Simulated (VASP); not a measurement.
## A slab model of Ni monolayer on Ta(100)

How does Ni monolayer on Ta(100) behave as a surface?

Calculated with VASP 6.6.1; PBE, spin-polarised from a ferromagnetic start; plane waves and PAW (Ta, Ni).

Report form: the programs' logs are mostly left out.

**1. The starting structure**

The cell holds 12 atoms: 10 Ta and 2 Ni. Cell: a = 4.681 Å, b = 4.681 Å, c = 25.006 Å, α = 90.0°, β = 90.0°, γ = 90.0°. Vacuum lies along c.

Structure file:

```xyz
12
Lattice="4.6810 0.0000 0.0000 0.0000 4.6810 0.0000 0.0000 0.0000 25.0063" Properties=species:S:1:pos:R:3
Ta    0.0000    2.3405    8.5000
Ta    2.3405    0.0000    8.5000
Ta    0.0000    0.0000   10.1550
Ta    2.3405    2.3405   10.1550
Ta    0.0000    2.3405   11.8100
Ta    2.3405    0.0000   11.8100
Ta    0.0000    0.0000   13.4650
Ta    2.3405    2.3405   13.4650
Ta    0.0000    2.3405   15.1200
Ta    2.3405    0.0000   15.1200
Ni    0.0000    0.0000   16.5063
Ni    2.3405    2.3405   16.5063
```

**2. Relaxing the slab**

All atoms relax at the fixed cell.

Contents of INCAR:

```
SYSTEM = Ta5Ni
PREC = Normal
ENCUT = 300
EDIFF = 1E-05
NELM = 120
ISMEAR = -1
SIGMA = 0.1
LREAL = .FALSE.
ALGO = Fast
GGA = PE
NBANDS = 53
ISPIN = 2
MAGMOM = 0 0 0 0 0 0 0 0 0 0 1 1
LMAXMIX = 4
LORBIT = 11
LWAVE = .FALSE.
LCHARG = .FALSE.
KPAR = 4
IBRION = 2
NSW = 40
ISIF = 2
EDIFFG = -0.03
POTIM = 0.4
MAXMIX = 40
IDIPOL = 3
LDIPOL = .TRUE.
DIPOL = 0.5 0.5 0.504
```

Contents of POSCAR:

```
Ta5Ni
1.0
    4.6810468915      0.0000000000      0.0000000000
    0.0000000000      4.6810468915      0.0000000000
    0.0000000000      0.0000000000     25.0063058824
Ta Ni
10 2
Direct
    0.0000000000      0.5000000000      0.3399142616
    0.5000000000      0.0000000000      0.3399142616
    0.0000000000      0.0000000000      0.4060975679
    0.5000000000      0.5000000000      0.4060975679
    0.0000000000      0.5000000000      0.4722808741
    0.5000000000      0.0000000000      0.4722808741
    0.0000000000      0.0000000000      0.5384641803
    0.5000000000      0.5000000000      0.5384641803
    0.0000000000      0.5000000000      0.6046474866
    0.5000000000      0.0000000000      0.6046474866
    0.0000000000      0.0000000000      0.6600857384
    0.5000000000      0.5000000000      0.6600857384
```

Contents of KPOINTS:

```
Automatic mesh
0
Gamma
6 6 1
0 0 0
```

PAW data sets: Ta and Ni (PBE family, release 64).

The run is started by

```
> mpirun -np 4 vasp_std
```

Wall time 9.8 min (4 MPI ranks of Intel Xeon Platinum 8259CL at 2.50GHz (Skylake/Cascade Lake), shared host); peak memory 1.6 GiB.

The moments of the start collapse, so the state is non-magnetic; other starts or orders were not tried. LASPH is off, so gradient terms of the non-spherical density inside the spheres are left out; for open d or f shells this can shift gaps and moments. The data set Ta keeps the semicore shell frozen, which is cheaper and a little less accurate. The run keeps the 8 symmetry operations of its start, so it cannot find a distortion of lower symmetry.

The steps of the relaxation:

| step | energy less that of the first step (eV) | largest force (eV/Å) |
| --- | --- | --- |
| 1 | 0.0000 | 1.4498 |
| 2 | -0.3499 | 0.9702 |
| 3 | -0.5082 | 0.5644 |
| 4 | -0.5551 | 0.3844 |
| 5 | -0.5881 | 0.3072 |
| 6 | -0.6137 | 0.2403 |
| 7 | -0.6414 | 0.1575 |
| 8 | -0.6421 | 0.1309 |
| 9 | -0.6452 | 0.0720 |
| 10 | -0.6457 | 0.0296 |

The atoms that moved most (Å):

| atom | dx | dy | dz | length |
| --- | --- | --- | --- | --- |
| Ni11 | 0.000 | 0.000 | -0.223 | 0.223 |
| Ni12 | 0.000 | 0.000 | -0.223 | 0.223 |
| Ta1 | 0.000 | 0.000 | 0.222 | 0.222 |
| Ta2 | 0.000 | 0.000 | 0.222 | 0.222 |
| Ta7 | 0.000 | 0.000 | 0.015 | 0.015 |
| Ta8 | 0.000 | 0.000 | 0.015 | 0.015 |
| Ta9 | 0.000 | 0.000 | -0.011 | 0.011 |
| Ta10 | 0.000 | 0.000 | -0.011 | 0.011 |

Final coordinates:

```xyz
12
Lattice="4.6810 0.0000 0.0000 0.0000 4.6810 0.0000 0.0000 0.0000 25.0063" Properties=species:S:1:pos:R:3
Ta    0.0000    2.3405    8.7218
Ta    2.3405    0.0000    8.7218
Ta    0.0000    0.0000   10.1467
Ta    2.3405    2.3405   10.1467
Ta    0.0000    2.3405   11.8153
Ta    2.3405    0.0000   11.8153
Ta    0.0000    0.0000   13.4804
Ta    2.3405    2.3405   13.4804
Ta    0.0000    2.3405   15.1092
Ta    2.3405    0.0000   15.1092
Ni    0.0000    0.0000   16.2829
Ni    2.3405    2.3405   16.2829
```

This step gave:

* electronic cycles: 150
* electrons: 70
* free energy (TOTEN): -124.2844 eV
* energy at zero smearing: -124.0791 eV
* Fermi energy: -0.1497 eV
* labelled metallic, from the levels on this mesh: yes
* dipole moment: 0, 0, 0.09565 e·Å

The spin moment in the PAW sphere vanishes on all atoms.

The run ended after 10 ionic steps, 0.646 eV below its first step, once the forces on the free atoms met EDIFFG = -0.03.

Only the dipole across the slab is computed (IDIPOL = 3); zeros along the plane are no results.

VASP counts the dipole in electrons times Å, so a positive number points the physical dipole along −c.

**3. Potential and states of the slab**

A static run writes the electrostatic potential without exchange and correlation (LVHAR), which is flat in the vacuum and gives the level to count from. The dipole correction cancels the field that unlike faces would set up across the vacuum.

Contents of INCAR:

```
SYSTEM = Ta5Ni
PREC = Normal
ENCUT = 300
EDIFF = 1E-06
NELM = 120
ISMEAR = -1
SIGMA = 0.1
LREAL = .FALSE.
ALGO = Fast
GGA = PE
NBANDS = 69
ISPIN = 2
MAGMOM = 0 0 0 0 0 0 0 0 0 0 1 1
LMAXMIX = 4
LORBIT = 11
LWAVE = .TRUE.
LCHARG = .TRUE.
IDIPOL = 3
LDIPOL = .TRUE.
DIPOL = 0.5 0.5 0.504
LVHAR = .TRUE.
LVACPOTAV = .TRUE.
LELF = .TRUE.
NEDOS = 1500
```

Contents of POSCAR:

```
Ta5Ni
1.0
    4.6810468915      0.0000000000      0.0000000000
    0.0000000000      4.6810468915      0.0000000000
    0.0000000000      0.0000000000     25.0063058824
Ta Ni
10 2
Direct
    0.0000000000      0.5000000000      0.3487823787
    0.5000000000      0.0000000000      0.3487823787
    0.0000000000      0.0000000000      0.4057645222
    0.5000000000      0.5000000000      0.4057645222
    0.0000000000      0.5000000000      0.4724937571
    0.5000000000      0.0000000000      0.4724937571
    0.0000000000      0.0000000000      0.5390808191
    0.5000000000      0.5000000000      0.5390808191
    0.0000000000      0.5000000000      0.6042158979
    0.5000000000      0.0000000000      0.6042158979
    0.0000000000      0.0000000000      0.6511527339
    0.5000000000      0.5000000000      0.6511527339
```

KPOINTS is that of step 2.

The run is started by

```
> mpirun -np 4 vasp_std
```

Elapsed: 3.5 min, on 4 MPI ranks; peak memory 0.84 GiB.

With spin, VASP writes an ELF for each channel.

This step gave:

- electronic cycles: 46
- Fermi energy: -0.1496 eV
- DOS at the Fermi level: 12.45 states/eV/cell
- dipole moment: 0, 0, 0.09535 e·Å
- vacuum levels: 4.39, 3.599 eV
- work functions of the upper and lower face: 4.540, 3.749 eV

The density of states has structure finer than the step of the table below, so its rows give means over 1 eV, whole bins alone (the curve runs from -8.76 to 7.99 eV). Peaks (eV: height): total -3.2: 15.9, -1.7: 24.8, 0.8: 16.0, 4.4: 20.2; Ta s -5.5: 1.63, -4.6: 2.80, -3.7: 2.01, -3.2: 1.99; Ta p -3.2: 1.52, -0.9: 2.39, 0.1: 1.78, 0.8: 1.63; Ta d -3.2: 8.33, -1.0: 12.0, 0.8: 10.2, 4.4: 15.6; Ni d -1.8: 11.6.

Density of states against energy, zero at the Fermi level; means over each step; values in states/eV/cell:

| energy (eV) | total | Ta s | Ta p | Ta d | Ni d |
| --- | --- | --- | --- | --- | --- |
| -8 | 0.154 | 0.118 | 0.00413 | 5.9e-4 | 3.0e-5 |
| -7 | 0.770 | 0.551 | 0.0542 | 0.0125 | 0.00186 |
| -6 | 1.61 | 1.01 | 0.187 | 0.0972 | 0.0115 |
| -5 | 3.03 | 1.44 | 0.402 | 0.672 | 0.0789 |
| -4 | 7.15 | 2.01 | 0.658 | 3.43 | 0.382 |
| -3 | 12.9 | 1.38 | 1.12 | 6.61 | 2.38 |
| -2 | 20.5 | 0.339 | 1.40 | 8.19 | 9.40 |
| -1 | 17.2 | 0.267 | 1.98 | 10.4 | 3.61 |
| 0 | 13.0 | 0.215 | 1.62 | 8.04 | 1.46 |
| 1 | 10.9 | 0.129 | 1.26 | 6.81 | 0.969 |
| 2 | 9.61 | 0.221 | 1.07 | 6.46 | 0.394 |
| 3 | 8.85 | 0.187 | 0.401 | 7.10 | 0.144 |
| 4 | 16.6 | 0.440 | 0.516 | 12.6 | 0.153 |
| 5 | 15.1 | 0.502 | 0.848 | 9.51 | 0.153 |
| 6 | 5.67 | 0.268 | 0.723 | 2.88 | 0.0579 |
| 7 | 0.883 | 0.0719 | 0.177 | 0.336 | 0.0353 |

Zero at the Fermi level. Table of planar average of the electrostatic potential by height:

height (Å), planar average of the electrostatic potential (eV) and a bar from the least value:
```
      0.0        4.2 #############################
      0.5        3.8 ############################
      1.0        3.8 ############################
      1.5        3.8 ############################
      2.0        3.8 ############################
      2.5        3.8 ############################
      3.0        3.8 ############################
      3.5        3.8 ############################
      4.0        3.8 ############################
      4.5        3.8 ############################
      5.0        3.7 ############################
      5.5        3.7 ############################
      6.0        3.6 ############################
      6.5        3.4 ############################
      7.0        2.7 ##########################
      7.5        0.9 #######################
      8.0       -2.9 ###############
      8.5       -6.1 ########
      9.0       -7.4 ######
      9.5       -7.3 ######
     10.0       -6.7 #######
     10.5       -5.8 #########
     11.0       -5.3 ##########
     11.5       -6.0 #########
     12.0       -6.2 ########
     12.5       -5.4 ##########
     13.0       -5.6 #########
     13.5       -6.3 ########
     14.0       -5.8 #########
     14.5       -6.1 ########
     15.0       -7.0 #######
     15.5       -7.2 ######
     16.0      -10.2 
     16.5       -8.1 ####
     17.0        0.3 #####################
     17.5        3.3 ###########################
     18.0        4.2 #############################
     18.5        4.4 ##############################
     19.0        4.5 ##############################
     19.5        4.5 ##############################
     20.0        4.5 ##############################
     20.5        4.5 ##############################
     21.0        4.5 ##############################
     21.5        4.5 ##############################
     22.0        4.5 ##############################
     22.5        4.5 ##############################
     23.0        4.5 ##############################
     23.5        4.5 ##############################
     24.0        4.5 ##############################
     24.5        4.5 ##############################
```

Density of states in the PAW spheres, an atom over height of the layer and energy from the Fermi level.

Ten even steps from '_' (0.01 states/eV) to '@' (5.21 states/eV), each cell a mean:
```
--..........
......::::..
::..::::..::
::::::::..::
::--::::..==
::--::....##
::::......@@
........::##
..........--
..::....::::
............
__........__
__........__
____________
____________
____________
____________
____________
____________
____________
____________
____________
```
Columns: height of the layer (Å) from 8.7 to 16.3 (not evenly spaced); rows upwards: energy from the Fermi level (eV) from -7.9 to 0.5.

Valence density in the ca plane at fractional y = 0.000, with atoms of Ta and Ni within 0.2 Å of it. It is the smooth field of the valence electrons, not physical close to the nuclei.

Ten steps, logarithmic in the rise over the least value, from '0' (0 e/Å³) to '9' (12 e/Å³), each cell a mean:
```
01112233322222233322236897310000000000000000
01122333322222233322223554200000000000000000
01222222222222222222222222100000000000000000
12233222222332222222222211000000000000000000
12332322223333222223233211000000000000000000
23332222222332222222233210000000000000000000
13332222222333222222233211000000000000000000
12333322223333222223333211000000000000000000
11222222222222222222222221000000000000000000
01122233322222233322223332100000000000000000
01122333322222233332235786210000000000000000
01112233322222223322236998410000000000000000
```
Columns run along c (16.0 Å, from fractional 0.31 to 0.95 of the cell), rows up along a (4.7 Å). Atoms in or near the plane, at fractional coordinates: Ta at (0.35, 0.50), Ta at (0.41, 0.00), Ta at (0.47, 0.50), Ta at (0.54, 0.00), Ta at (0.60, 0.50), Ni at (0.65, 0.00).

Electrostatic potential energy in the ca plane at fractional y = 0.000, with atoms of Ta and Ni within 0.2 Å of it. With pseudopotentials it is smooth inside the atoms' cores, unlike the true potential.

Ten even steps from '0' (-28 eV) to '9' (4 eV), each cell a mean:
```
99986310136886310136872000589999999999999999
99987532357887532357886224799999999999999999
88777666677777766677777778999999999999999999
76444678875445788875445789999999999999999999
63211478753113588852113579999999999999999999
52000268741001478741001479999999999999999999
53100368742002578741002479999999999999999999
74323578864224688864224689999999999999999999
87656677776666777776556788999999999999999999
99887644567887644467887657899999999999999999
99986421247886421246874002689999999999999999
99985200136886300026861000489999999999999999
```
Columns run along c (16.0 Å, from fractional 0.31 to 0.95 of the cell; values clipped at the 3rd and 97th percentile), rows up along a (4.7 Å). Atoms in or near the plane, at fractional coordinates: Ta at (0.35, 0.50), Ta at (0.41, 0.00), Ta at (0.47, 0.50), Ta at (0.54, 0.00), Ta at (0.60, 0.50), Ni at (0.65, 0.00).

ELF of up spins in the ca plane at fractional y = 0.000, with atoms of Ta and Ni within 0.2 Å of it. It is the smooth field of the valence electrons, not physical close to the nuclei.

Ten even steps from '0' (0.00) to '9' (0.57), each cell a mean:
```
99852100014763100013652001221142200000000000
78875421346886421245765322222111200000000000
55666655666667654566566543322116200000000000
22223689853234688863224555432114000000000000
21000379631001369731001234331113000000000000
20000268410000158510000123321122000000000000
20000379520000268620000123321114000000000000
22112589742113579852113444432114000000000000
33455677765446666765346654322115300000000000
67886533457887532356776432222113000000000000
89863200135874200124753101222121100000000000
99741000013752000003641000221153100000000000
```
Columns run along c (16.0 Å, from fractional 0.31 to 0.95 of the cell), rows up along a (4.7 Å). Atoms in or near the plane, at fractional coordinates: Ta at (0.35, 0.50), Ta at (0.41, 0.00), Ta at (0.47, 0.50), Ta at (0.54, 0.00), Ta at (0.60, 0.50), Ni at (0.65, 0.00).

The density of states holds every band computed, so its fall toward the upper end of the range is no gap.

The map of layer states is cut here 0.5 eV above the Fermi level, so it leaves out the states above that.

The vacuum level lies 4.54 eV above the Fermi level at the upper face; the two faces differ by 0.79 eV, the step that the slab's dipole of 0.095 e·Å makes.

VASP counts the dipole in electrons times Å, so a positive number points the physical dipole along −c.

The program found no field-free point at its default tolerance, but its printed level agrees with the flat part of the planar average.

On this mesh the fine structure of the density of states is sampling noise, and high empty states may be cut by the number of bands.

**4. Tunnelling image, filled states within 1 eV**

A partial density over this window, at constant height above the top atom, is the Tersoff-Hamann picture of a tunnelling image.

Contents of INCAR:

```
SYSTEM = Ta5Ni
PREC = Normal
ENCUT = 300
EDIFF = 1E-05
NELM = 120
ISMEAR = -1
SIGMA = 0.1
LREAL = .FALSE.
ALGO = Fast
GGA = PE
NBANDS = 72
ISPIN = 2
MAGMOM = 0 0 0 0 0 0 0 0 0 0 1 1
LMAXMIX = 4
LWAVE = .FALSE.
LCHARG = .FALSE.
ISTART = 1
LPARD = .TRUE.
NBMOD = -3
EINT = -1 0
LSEPB = .FALSE.
LSEPK = .FALSE.
```

POSCAR is that of step 3.

KPOINTS is that of step 3.

The WAVECAR or CHGCAR of an earlier step is read.

The run is started by

```
> mpirun -np 4 vasp_std
```

Wall time 3.6 s (4 MPI ranks).

The magnetic state follows from one typed start and may not be the lowest.

Local density of states in the window along a and b. Constant height, 2.5 Å above the top atom.

Ten even steps from '0' (0.77 × 1e-3 e/Å³) to '9' (1.49 × 1e-3 e/Å³), each cell a mean:
```
999876443211000000011234567899
888765433211000000011233556788
777655432211110011111233455677
665544332222111111122223344556
444433332222222222222223333444
333332223333334443333332233333
222222223344455555444332222222
111112233445666766554432221111
000111233456778887765433211000
000011234567889998765433211000
000011234567899999876543211000
000011234567899999876443211000
000011233556788888765433211000
011111233455677777655432211110
111122223344556665544332222111
222222223333444444433332222222
443333332233333333332223333334
555444332222222222222223344455
766554432221111111112233445666
887765433211000000111233456778
998765433211000000011234567889
999876543211000000011234567899
```
Columns: along a (fractional) from 0 to 0.975; rows upwards: along b (fractional) from 0 to 0.975.

Partial charge density in the ca plane at fractional y = 0.000, with atoms of Ta and Ni within 0.2 Å of it. It is the smooth field of the valence electrons, not physical close to the nuclei.

Ten steps, logarithmic in the rise over the least value, from '0' (0.0 Å⁻³) to '9' (1.6 Å⁻³), each cell a mean:
```
11222344332223344542016897421000000000000000
11223444433233455542112454211000000000000000
12233333333333444443211221110000000000000000
23344333334444333333222211100000000000000000
34444433334544322334344311100000000000000000
35544443223443222333344321000000000000000000
34444443234444322333344321000000000000000000
23444433334544333333333211100000000000000000
22333333333444433333211111100000000000000000
12223333333333445443111232210000000000000000
11223444432223455542114776321000000000000000
11222344322222234531027998521000000000000000
```
Columns run along c (16.0 Å, from fractional 0.31 to 0.95 of the cell), rows up along a (4.7 Å). Atoms in or near the plane, at fractional coordinates: Ta at (0.35, 0.50), Ta at (0.41, 0.00), Ta at (0.47, 0.50), Ta at (0.54, 0.00), Ta at (0.60, 0.50), Ni at (0.65, 0.00).

Shared out to the nearest atoms, the partial charge density has 80 % on Ta; its largest share on one atom is 10 % (Ni11), and it takes 9 of the 12 atoms to pass 80 %.

Between its 5th and 95th percentile the partial density varies by a factor of 1.7, which sets the contrast of the image.

(Continued in part 2 of 2.)

[Lines on the potential files, build, host, timing and source positions are cut from VASP's logs without a mark.]

[Logs are printed without paths, hosts, clocks, repeated set-up lines and the standing remarks that a program may print on its own settings, such as how far it seeks lower states.]

[Hosts, paths, dates, database ids (printed as entryN), source tags and the programs' standing remarks are cut or masked in the printed files.]

[In band tables of VASP the shares of atoms and orbitals are scaled to a sum of 1 inside the atoms' spheres.]

[Runs that stopped without an error message from VASP are left out.]
